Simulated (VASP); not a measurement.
Method: PBEsol GGA, VASP's PBE PAW potentials (set 64) (plane waves; VASP 6.6.1). For the first row: Numerical set-up: 400 eV cut-off, 10×10×9 Γ-centred mesh, tetrahedra with Blöchl corrections, potentials Si Ba_sv.

| system | energy (eV/atom) |
|---|---|
| BaSi2 (relaxed from the C49 structure, space group Cmcm) | -4.6597 |
| Si (diamond) | -5.7459 |
| Ba (bcc) | -2.1495 |

The references are the elements' solids at the same level; no temperature or zero-point terms are added. The BaSi₂ cell is hypothetical: the real compound's stable phase is orthorhombic (Pnma), with Si₄ tetrahedra.

**Question.** What is the formation energy per atom of BaSi₂ in this hypothetical Cmcm structure?

**Answer.** The references average (4×(-5.7459) + 2×(-2.1495))/6 = -4.5471 eV, so the formation energy is -4.6597 − (-4.5471) = -0.113 eV/atom.
